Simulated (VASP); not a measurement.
All values below come from PBE GGA, VASP's PBE PAW potentials (set 64) (plane waves; VASP 6.6.1).

A VASP calculation is set up with these files.

**KPOINTS**
```
Automatic mesh
0
Gamma
7 7 7
0 0 0
```

INCAR:
```
! general
SYSTEM   = BiN
PREC     = Accurate
ENCUT    = 400   ! plane-wave cut-off (eV)
LREAL    = .FALSE.
LASPH    = .TRUE.   ! aspherical one-centre terms

! electronic loop
EDIFF    = 1E-8   ! SCF stop (eV)
NELM     = 100   ! most electronic steps
ALGO     = Normal
LMAXMIX  = 4

! smearing
ISMEAR   = 0   ! Gaussian
SIGMA    = 0.272   ! width (eV)

! functional
GGA      = PE   ! PBE

! ions
IBRION   = 8   ! DFPT with symmetry
NSW      = 1   ! most ionic steps
ISIF     = 2   ! forces and stress, cell fixed

! output
LWAVE    = .FALSE.
LCHARG   = .FALSE.

! other
LEPSILON = .TRUE.
```

### POSCAR
```
BiN
2.9680490
  1.0000000000   0.0000000000   0.0000000000
  0.0000000000   1.0000000000   0.0000000000
  0.0000000000   0.0000000000   1.0000000000
Bi N
1 1
Cart
 -0.0261650000  -0.0017880000   0.0174440000
  0.5261650000   0.5017880000   0.4825560000
```

POTCAR, in this order: Bi_d N (PBE.64 set). Program: vasp_std.

What VASP printed:

OSZICAR:
```
...
RMM:   6    -0.313408040290E+00    0.72671E-05   -0.12285E-06  9076   0.185E-02    0.140E-03
RMM:   7    -0.313402616895E+00    0.54234E-05    0.82713E-07  9132   0.756E-03    0.475E-04
RMM:   8    -0.313405863832E+00   -0.32469E-05    0.74954E-07  9127   0.337E-03    0.124E-04
RMM:   9    -0.313406945581E+00   -0.10817E-05    0.12127E-08  9586   0.156E-03    0.544E-05
RMM:  10    -0.313407729933E+00   -0.78435E-06    0.74527E-08  9143   0.927E-04    0.103E-05
RMM:  11    -0.313407566486E+00    0.16345E-06    0.15180E-08  9838   0.631E-04    0.466E-06
RMM:  12    -0.313407636743E+00   -0.70256E-07    0.49223E-08  9754   0.497E-04    0.187E-06
RMM:  13    -0.313407675843E+00   -0.39100E-07    0.92712E-09  9620   0.440E-04    0.720E-07
RMM:  14    -0.313407670404E+00    0.54386E-08   -0.41283E-09  9358   0.412E-04    0.476E-07
 Linear response progress:
  Degree of freedom:   2/  6
       N       E                     dE             d eps       ncg     rms          rms(c)
RMM:   1    -0.306252091352E+00   -0.30625E+00    0.73645E-01  6091   0.131E+01
RMM:   2    -0.314708962889E+00   -0.84569E-02   -0.26001E-02  8201   0.161E+00    0.534E-02
RMM:   3    -0.314498295850E+00    0.21067E-03   -0.18556E-03  8634   0.424E-01    0.303E-02
RMM:   4    -0.313879751031E+00    0.61854E-03   -0.14508E-04  8707   0.129E-01    0.554E-03
RMM:   5    -0.313889187459E+00   -0.94364E-05   -0.16737E-05  8963   0.403E-02    0.351E-03
RMM:   6    -0.313885795980E+00    0.33915E-05   -0.23105E-06  8883   0.159E-02    0.144E-03
RMM:   7    -0.313877833168E+00    0.79628E-05   -0.46219E-07  9229   0.676E-03    0.538E-04
RMM:   8    -0.313881903278E+00   -0.40701E-05    0.11209E-07  9195   0.286E-03    0.103E-04
RMM:   9    -0.313882737919E+00   -0.83464E-06   -0.56538E-08  9545   0.144E-03    0.369E-05
RMM:  10    -0.313882831838E+00   -0.93920E-07    0.15295E-07  9563   0.835E-04    0.520E-06
RMM:  11    -0.313882774520E+00    0.57319E-07    0.82451E-08  9892   0.576E-04    0.317E-06
RMM:  12    -0.313882747100E+00    0.27419E-07    0.28949E-08  9937   0.469E-04    0.132E-06
RMM:  13    -0.313882747720E+00   -0.61950E-09   -0.23764E-08  9269   0.419E-04    0.313E-07
 Linear response progress:
  Degree of freedom:   3/  6
       N       E                     dE             d eps       ncg     rms          rms(c)
RMM:   1    -0.306027711122E+00   -0.30603E+00    0.74855E-01  6087   0.132E+01
RMM:   2    -0.314521828822E+00   -0.84941E-02   -0.26029E-02  8252   0.160E+00    0.569E-02
RMM:   3    -0.314278263658E+00    0.24357E-03   -0.17973E-03  8666   0.421E-01    0.316E-02
RMM:   4    -0.313908862354E+00    0.36940E-03   -0.13185E-04  8762   0.125E-01    0.160E-02
RMM:   5    -0.313641745874E+00    0.26712E-03   -0.20268E-05  8675   0.470E-02    0.379E-03
RMM:   6    -0.313637140265E+00    0.46056E-05   -0.27155E-06  9087   0.175E-02    0.137E-03
RMM:   7    -0.313631815150E+00    0.53251E-05   -0.56491E-07  9148   0.724E-03    0.440E-04
RMM:   8    -0.313634638339E+00   -0.28232E-05   -0.91441E-08  9185   0.310E-03    0.122E-04
RMM:   9    -0.313635822126E+00   -0.11838E-05    0.29659E-07  9598   0.148E-03    0.459E-05
RMM:  10    -0.313636301341E+00   -0.47921E-06    0.22579E-07  9280   0.805E-04    0.779E-06
RMM:  11    -0.313636176406E+00    0.12493E-06    0.58890E-08  9867   0.545E-04    0.366E-06
RMM:  12    -0.313636212251E+00   -0.35845E-07    0.57333E-08  9955   0.412E-04    0.188E-06
RMM:  13    -0.313636209306E+00    0.29458E-08   -0.26644E-08  9172   0.357E-04    0.504E-07
 Linear response progress:
  Degree of freedom:   4/  6
       N       E                     dE             d eps       ncg     rms          rms(c)
RMM:   1    -0.229750543942E+00   -0.22975E+00    0.99110E-02  9354   0.277E+00
RMM:   2    -0.225427809589E+00    0.43227E-02   -0.38169E-03  7937   0.672E-01    0.109E-01
RMM:   3    -0.226751847449E+00   -0.13240E-02   -0.97097E-04  8436   0.216E-01    0.595E-02
RMM:   4    -0.227705088518E+00   -0.95324E-03   -0.15741E-04  8316   0.966E-02    0.265E-02
RMM:   5    -0.227968361973E+00   -0.26327E-03   -0.23745E-05  8586   0.428E-02    0.123E-02
RMM:   6    -0.228028905935E+00   -0.60544E-04   -0.35159E-06  8576   0.185E-02    0.168E-03
RMM:   7    -0.228006234261E+00    0.22672E-04   -0.48985E-07  8811   0.607E-03    0.829E-04
RMM:   8    -0.228007309409E+00   -0.10751E-05   -0.15332E-07  8279   0.260E-03    0.145E-04
RMM:   9    -0.228007306668E+00    0.27412E-08   -0.34195E-07  9452   0.103E-03    0.635E-05
RMM:  10    -0.228006745959E+00    0.56071E-06    0.71815E-07  9180   0.422E-04    0.104E-05
RMM:  11    -0.228006640488E+00    0.10547E-06    0.83799E-08  9578   0.267E-04    0.462E-06
RMM:  12    -0.228006592775E+00    0.47713E-07   -0.24634E-08  9579   0.211E-04    0.621E-07
RMM:  13    -0.228006600365E+00   -0.75895E-08   -0.13730E-09  9210   0.188E-04    0.373E-07
 Linear response progress:
  Degree of freedom:   5/  6
       N       E                     dE             d eps       ncg     rms          rms(c)
RMM:   1    -0.229799627372E+00   -0.22980E+00    0.10326E-01  9373   0.275E+00
RMM:   2    -0.225517449530E+00    0.42822E-02   -0.37675E-03  7591   0.698E-01    0.110E-01
RMM:   3    -0.226876169281E+00   -0.13587E-02   -0.10173E-03  8528   0.228E-01    0.602E-02
RMM:   4    -0.228044912178E+00   -0.11687E-02   -0.18601E-04  8446   0.102E-01    0.206E-02
RMM:   5    -0.228202712851E+00   -0.15780E-03   -0.16762E-05  8864   0.364E-02    0.439E-03
RMM:   6    -0.228185864937E+00    0.16848E-04   -0.21716E-06  8652   0.125E-02    0.188E-03
RMM:   7    -0.228162589382E+00    0.23276E-04   -0.32929E-07  8817   0.437E-03    0.948E-04
RMM:   8    -0.228163262581E+00   -0.67320E-06   -0.10350E-07  8817   0.239E-03    0.145E-04
RMM:   9    -0.228163023438E+00    0.23914E-06   -0.16791E-07  9408   0.802E-04    0.983E-05
RMM:  10    -0.228162005244E+00    0.10182E-05    0.21402E-07  9194   0.363E-04    0.100E-05
RMM:  11    -0.228161970600E+00    0.34644E-07    0.26666E-07  9646   0.210E-04    0.491E-06
RMM:  12    -0.228161940464E+00    0.30136E-07    0.74089E-08  9517   0.160E-04    0.118E-06
RMM:  13    -0.228161944912E+00   -0.44472E-08    0.58035E-08  8118   0.141E-04    0.427E-07
 Linear response progress:
  Degree of freedom:   6/  6
       N       E                     dE             d eps       ncg     rms          rms(c)
RMM:   1    -0.229888054731E+00   -0.22989E+00    0.10048E-01  9386   0.276E+00
RMM:   2    -0.225506135887E+00    0.43819E-02   -0.37230E-03  7773   0.679E-01    0.110E-01
RMM:   3    -0.226839686599E+00   -0.13336E-02   -0.99217E-04  8471   0.222E-01    0.601E-02
RMM:   4    -0.227864977250E+00   -0.10253E-02   -0.16924E-04  8432   0.991E-02    0.250E-02
RMM:   5    -0.228073051619E+00   -0.20807E-03   -0.20318E-05  8715   0.395E-02    0.124E-02
RMM:   6    -0.228136444604E+00   -0.63393E-04   -0.32759E-06  8546   0.178E-02    0.170E-03
RMM:   7    -0.228110852795E+00    0.25592E-04   -0.40887E-07  8788   0.594E-03    0.811E-04
RMM:   8    -0.228112791691E+00   -0.19389E-05   -0.88169E-08  8597   0.250E-03    0.133E-04
RMM:   9    -0.228112401132E+00    0.39056E-06    0.45634E-09  9543   0.903E-04    0.615E-05
RMM:  10    -0.228111853062E+00    0.54807E-06    0.45255E-07  9203   0.377E-04    0.106E-05
RMM:  11    -0.228111735375E+00    0.11769E-06    0.15924E-07  9641   0.236E-04    0.385E-06
RMM:  12    -0.228111706996E+00    0.28379E-07    0.30398E-08  9624   0.182E-04    0.578E-07
RMM:  13    -0.228111707278E+00   -0.28204E-09    0.28706E-08  8845   0.161E-04    0.315E-07
 Linear response finished
```

**OUTCAR**
```
------------------------ aborting loop because EDIFF is reached ----------------------------------------

 HEAD OF MICROSCOPIC STATIC DIELECTRIC TENSOR (INDEPENDENT PARTICLE, excluding Hartree and local field effects)
 ------------------------------------------------------
          26.679068    -0.075907     0.710426
          -0.074465    27.668005     0.052206
           0.699326     0.053161    27.449988
 ------------------------------------------------------

 MACROSCOPIC STATIC DIELECTRIC TENSOR (including local field effects in DFT)
 ------------------------------------------------------
          26.175915    -0.084191     0.799467
          -0.083171    27.347190     0.057657
           0.786585     0.058063    27.034709
 ------------------------------------------------------

 PIEZOELECTRIC TENSOR (including local field effects)  for field in x, y, z        (e  Angst)
          XX          YY          ZZ          XY          YZ          ZX
  --------------------------------------------------------------------------------
  x    -1.09481     0.63768     0.65881     0.09157     0.00577    -0.82129
  y     0.06089    -0.10237     0.05287     1.23815    -0.84053     0.00666
  z    -0.51072    -0.48202     0.89708     0.00610     0.08784     1.23294

 PIEZOELECTRIC TENSOR (including local field effects)  for field in x, y, z        (C/m^2)
          XX          YY          ZZ          XY          YZ          ZX
  --------------------------------------------------------------------------------
  x    -0.67087     0.39075     0.40370     0.05611     0.00353    -0.50326
  y     0.03731    -0.06273     0.03240     0.75870    -0.51505     0.00408
  z    -0.31296    -0.29537     0.54971     0.00374     0.05383     0.75551

 BORN EFFECTIVE CHARGES (including local field effects) (in |e|, cummulative output)
 ---------------------------------------------------------------------------------
 ion    1
    1     5.92994    -0.00824     0.08365
    2    -0.00619     6.51008     0.00493
    3     0.06954     0.00542     6.23631
 ion    2
    1    -5.92994     0.00824    -0.08365
    2     0.00619    -6.51008    -0.00493
    3    -0.06954    -0.00542    -6.23631

   1 f  =    0.870631 THz     5.470337 2PiTHz   29.041130 cm-1     3.600640 meV
             X         Y         Z           dx          dy          dz
      2.890390  2.962742  0.051775    -0.172118   -0.005419    0.142352
      1.561684  1.489331  1.432250     0.861359    0.048606   -0.453631

   2 f  =    0.009653 THz     0.060654 2PiTHz    0.322000 cm-1     0.039923 meV
             X         Y         Z           dx          dy          dz
      2.890390  2.962742  0.051775     0.426220   -0.025758   -0.869146
      1.561684  1.489331  1.432250     0.111515   -0.006588   -0.223113

   3 f  =    0.008127 THz     0.051062 2PiTHz    0.271080 cm-1     0.033610 meV
             X         Y         Z           dx          dy          dz
      2.890390  2.962742  0.051775     0.096095   -0.959910    0.075665
      1.561684  1.489331  1.432250     0.025078   -0.250204    0.019560

   4 f/i=    0.048168 THz     0.302648 2PiTHz    1.606708 cm-1     0.199206 meV
             X         Y         Z           dx          dy          dz
      2.890390  2.962742  0.051775     0.874611    0.120062    0.413335
      1.561684  1.489331  1.432250     0.176169    0.028419    0.133982

   5 f/i=    4.530867 THz    28.468279 2PiTHz  151.133464 cm-1    18.738153 meV
             X         Y         Z           dx          dy          dz
      2.890390  2.962742  0.051775     0.120493   -0.014521    0.217766
      1.561684  1.489331  1.432250    -0.462319    0.055121   -0.849159

   6 f/i=    4.794396 THz    30.124079 2PiTHz  159.923838 cm-1    19.828020 meV
             X         Y         Z           dx          dy          dz
      2.890390  2.962742  0.051775    -0.003854    0.251504    0.018098
      1.561684  1.489331  1.432250     0.014903   -0.964959   -0.070959

 MACROSCOPIC STATIC DIELECTRIC TENSOR IONIC CONTRIBUTION
 ------------------------------------------------------
        4953.548127   293.056187 -2823.452926
         293.056187    17.337457  -167.037914
       -2823.452926  -167.037914  1609.328550
 ------------------------------------------------------

 ELASTIC MODULI CONTR FROM IONIC RELAXATION (kBar)
 Direction    XX          YY          ZZ          XY          YZ          ZX
 --------------------------------------------------------------------------------
 XX      -25403.4076  -8896.4774 -15819.3977  -1057.2083    872.9399   8139.6270
 YY       -8896.4774  -3115.6179  -5540.0802   -370.2428    305.7106   2850.5628
 ZZ      -15819.3977  -5540.0802  -9851.1723   -658.3526    543.6036   5068.7687
 XY       -1057.2083   -370.2428   -658.3526    -43.9976     36.3290    338.7452
 YZ         872.9399    305.7106    543.6036     36.3290    -29.9969   -279.7028
 ZX        8139.6270   2850.5628   5068.7687    338.7452   -279.7028  -2608.0567
 --------------------------------------------------------------------------------

 PIEZOELECTRIC TENSOR IONIC CONTR  for field in x, y, z        (C/m^2)
          XX          YY          ZZ          XY          YZ          ZX
  --------------------------------------------------------------------------------
  x  -333.79245  -116.89680  -207.86170   -13.89137    11.47014   106.95203
  y   -19.74745    -6.91572   -12.29728    -0.82183     0.67858     6.32737
  z   190.25701    66.62953   118.47825     7.91789    -6.53782   -60.96116
```
(Selected blocks of OUTCAR.)

At this cut-off the stress carries a Pulay error, which pulls relaxed volumes low. The run finds no band gap on this mesh: the cell is a metal. LEPSILON assumes an insulator, so the dielectric and piezoelectric tensors and the Born charges printed here are not physical properties of this cell. The huge ionic contributions come from the one soft mode at 29 cm-1, while the two optical modes at 151i and 160i cm-1 show that the structure is unstable.

The structure was generated: BiN was put into an ordered model structure, which need not be its known phase. The cell was not relaxed at this level, atoms are displaced from their ideal sites. The k-mesh is coarse (spacing up to 0.30 per Å, 2π included), so the numbers may not be converged in it. The run is one of a series of settings (EDIFF = 1E-8, IBRION = 8, LEPSILON = .TRUE., NSW = 1 against the base run), some of them coarse on purpose.
